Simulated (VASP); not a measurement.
All values below come from PBEsol GGA, VASP's PBE PAW potentials (set 64) (plane waves; VASP).

VASP input:

KPOINTS:
```
Automatic mesh
0
Gamma
15 15 15
0 0 0
```

### INCAR
```
ISMEAR  =  1
SIGMA  =  0.1
PSTRESS  =  300   # kbar
LWAVE  =  .FALSE.
EDIFFG  =  -0.02
IBRION  =  2
LREAL  =  .FALSE.
ALGO  =  Normal   # blocked Davidson
SYSTEM  =  TiN
PREC  =  Accurate
NELM  =  100
GGA  =  PS   # PBEsol
LMAXMIX  =  4   # l cut-off of mixed one-centre charges
ISIF  =  3   # ions, shape and volume
NSW  =  40   # most ionic steps
EDIFF  =  1E-6
ENCUT  =  620   # plane-wave cut-off (eV)
LCHARG  =  .FALSE.
LASPH  =  .TRUE.   # aspherical one-centre terms
```

POSCAR:
```
TiN
1
   -0.0000000000     2.0450260671     2.0450260671
    2.0450260671     0.0000000000     2.0450260671
    2.0450260671     2.0450260671     0.0000000000
Ti N
1 1
Direct
  0.0000000000   0.0000000000   0.0000000000
  0.5000000000   0.5000000000   0.5000000000
```

POTCAR, in this order: Ti_sv N (PBE.64 set). Program: vasp_std.

The resulting files:

**OSZICAR**
```
       N       E                     dE             d eps       ncg     rms          rms(c)
DAV:   1     0.153910112435E+03    0.15391E+03   -0.99666E+03  2880   0.195E+03
DAV:   2    -0.118850435173E+02   -0.16580E+03   -0.15902E+03  3004   0.456E+02
DAV:   3    -0.247999801500E+02   -0.12915E+02   -0.12584E+02  3488   0.126E+02
DAV:   4    -0.254729653081E+02   -0.67299E+00   -0.66882E+00  3996   0.272E+01
DAV:   5    -0.254898933716E+02   -0.16928E-01   -0.16927E-01  3680   0.385E+00    0.219E+01
DAV:   6    -0.208231487022E+02    0.46667E+01   -0.27147E+01  3456   0.748E+01    0.714E+00
DAV:   7    -0.206672136405E+02    0.15594E+00   -0.24695E+00  3216   0.220E+01    0.621E+00
DAV:   8    -0.207098505190E+02   -0.42637E-01   -0.76118E-01  3028   0.128E+01    0.448E+00
DAV:   9    -0.206552067265E+02    0.54644E-01   -0.14118E-01  3060   0.630E+00    0.121E+00
DAV:  10    -0.206522803610E+02    0.29264E-02   -0.54498E-02  3080   0.371E+00    0.515E-01
DAV:  11    -0.206510040287E+02    0.12763E-02   -0.59697E-03  3124   0.128E+00    0.892E-02
DAV:  12    -0.206509629066E+02    0.41122E-04   -0.41702E-04  4356   0.323E-01    0.242E-02
DAV:  13    -0.206509680752E+02   -0.51687E-05   -0.38849E-05  3332   0.883E-02    0.506E-03
DAV:  14    -0.206509680397E+02    0.35472E-07   -0.14866E-06  2468   0.157E-02
   1 F= -.17448114E+02 E0= -.17448167E+02  d E =-.174481E+02
```

File OUTCAR:
```
------------------------ aborting loop because EDIFF is reached ----------------------------------------
  FORCE on cell =-STRESS in cart. coord.  units (eV):
  Direction    XX          YY          ZZ          XY          YZ          ZX
  --------------------------------------------------------------------------------------
  Total        3.1759200      3.1759200      3.1759200     -0.0000000      0.0000000      0.0000000
  in kB      297.4771390    297.4771390    297.4771390     -0.0000000      0.0000000      0.0000000
  external PRESSURE =      -2.5228610 kB  Pullay stress =     300.0000000 kB
  volume of cell :       17.11
      direct lattice vectors                 reciprocal lattice vectors
     0.000000000  2.045026067  2.045026067    -0.244495661  0.244495661  0.244495661
     2.045026067  0.000000000  2.045026067     0.244495661 -0.244495661  0.244495661
     2.045026067  2.045026067  0.000000000     0.244495661  0.244495661 -0.244495661
 POSITION                                       TOTAL-FORCE (eV/Angst)
 -----------------------------------------------------------------------------------
      0.00000      0.00000      0.00000         0.000000      0.000000      0.000000
      2.04503      2.04503      2.04503         0.000000     -0.000000      0.000000
 -----------------------------------------------------------------------------------
    total drift:                                0.000000     -0.000000     -0.000000
  FREE ENERGIE OF THE ION-ELECTRON SYSTEM (eV)
  ---------------------------------------------------
  free  energy   TOTEN  =       -20.6509680397 eV

  energy  without entropy=      -20.6511277929  energy(sigma->0) =      -20.65102129
  enthalpy is  TOTEN    =       -17.4481135209 eV   P V=        3.2028545188

 reached required accuracy - stopping structural energy minimisation
```
(Selected blocks of OUTCAR.)

File OUTCAR:
```
 val. band max:       12.7788615852   @ k =  -0.0667   0.0667   0.0000

 cond. band min:      12.8013787135   @ k =  -0.4667   0.2667   0.0667


 Fermi energy:        12.7941467444

 k-point     1 :       0.0000    0.0000    0.0000
  band No.  band energies     occupation
      1     -44.6164      2.00000
      2     -20.5955      2.00000
      3     -20.5955      2.00000
      4     -20.5955      2.00000
      5      -4.8578      2.00000
      6      10.6929      2.00000
      7      10.6929      2.00000
      8      10.6929      2.00000
      9      12.1024      2.00000
     10      12.1024      2.00000
     11      12.1024      2.00000
     12      13.5191     -0.00000

 k-point     2 :       0.0667    0.0000    0.0000
  band No.  band energies     occupation
      1     -44.6095      2.00000
      2     -20.6410      2.00000
      3     -20.5989      2.00000
      4     -20.5989      2.00000
      5      -4.7513      2.00000
      6      10.1261      2.00000
      7      10.2490      2.00000
      8      10.2490      2.00000
      9      12.2581      2.00000
     10      12.2581      2.00000
     11      12.4196      2.00000
     12      13.9800     -0.00000

 k-point     3 :       0.1333    0.0000    0.0000
  band No.  band energies     occupation
      1     -44.5900      2.00000
      2     -20.7679      2.00000
      3     -20.6086      2.00000
      4     -20.6086      2.00000
      5      -4.4444      2.00000
      6       9.0233      2.00000
      7       9.4256      2.00000
      8       9.4256      2.00000
      9      12.5738      2.00785
     10      12.5738      2.00785
     11      12.8815     -0.01321
     12      14.9887      0.00000

 k-point     4 :       0.2000    0.0000    0.0000
  band No.  band energies     occupation
      1     -44.5612      2.00000
      2     -20.9505      2.00000
      3     -20.6227      2.00000
      4     -20.6227      2.00000
      5      -3.9733      2.00000
      6       7.7854      2.00000
...
```

The compound is TiN in the rock salt structure. It was relaxed first under an external pressure of 30 GPa. The electron count is odd and the run is not spin-polarised, which forces a metal.
